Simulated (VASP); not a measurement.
System: Li(110).

The cell holds 7 atoms: 7 Li. Cell: a = 3.022 Å, b = 3.022 Å, c = 32.807 Å, α = 90.0°, β = 90.0°, γ = 70.5°. Vacuum lies along c.

```
Li
1.0
     2.46780   -1.74500    0.00000
     2.46780    1.74500    0.00000
     0.00000    0.00000   32.80682
Li
7
Direct
  0.00000 0.00000 0.27433
  0.50000 0.50000 0.34956
  0.00000 0.00000 0.42478
  0.50000 0.50000 0.50000
  0.00000 0.00000 0.57522
  0.50000 0.50000 0.65044
  0.00000 0.00000 0.72567
```

Level of theory: LDA; plane waves and PAW (Li), in VASP 6.6.1. Run with PAW datasets (Li), PAW release LDA 64, 14×14×1 k-mesh, ENCUT 300 eV, ISMEAR -1, SIGMA 0.1 eV. The cell in the plane was kept as given and was not relaxed here.

Question: What does the calculation give for the electronic bands?

The cell holds 7 valence electrons, an odd number, so without spin polarisation at least one band is left partly filled and the system must be a metal. Of the bands kept, 7 cross the Fermi level on this path.

Electronic bands along the path, in eV, zero at the Fermi level; # counts the bands kept:

| point | #1 | #2 | #3 | #4 |
| --- | --- | --- | --- | --- |
| Γ | -3.39 | -3.18 | -2.82 | -2.27 |
| 0.46 of the way | -2.28 | -2.08 | -1.71 | -1.17 |
| X | 1.08 | 1.33 | 1.78 | 1.94 |
| 0.46 of the way | 0.01 | 0.03 | 0.08 | 0.13 |
| A1 | 1.08 | 1.33 | 1.78 | 1.94 |
| 0.46 of the way | 0.54 | 0.79 | 1.24 | 1.90 |
| Y | 0.32 | 0.57 | 1.02 | 1.68 |
| 0.46 of the way | -2.05 | -1.84 | -1.46 | -0.90 |
| Γ | -3.39 | -3.18 | -2.82 | -2.27 |

Measured cost of a run of the study that this comes from (VASP, SCF, bands and DOS, LDA, Li, 7 atoms, k-mesh 14×14×1, cutoff 300 eV): 38 s on 2 MPI ranks of Intel Xeon 6975P-C (Granite Rapids), shared host.

[Lines on the potential files, build, host, timing and source positions are cut from VASP's logs without a mark.]

[Logs are printed without paths, hosts, clocks, repeated set-up lines and the standing remarks that a program may print on its own settings, such as how far it seeks lower states.]

[Hosts, paths, dates, database ids (printed as entryN), source tags and the programs' standing remarks are cut or masked in the printed files.]

[Runs that stopped without an error message from VASP are left out.]

[In band tables of VASP the shares of atoms and orbitals are scaled to a sum of 1 inside the atoms' spheres.]
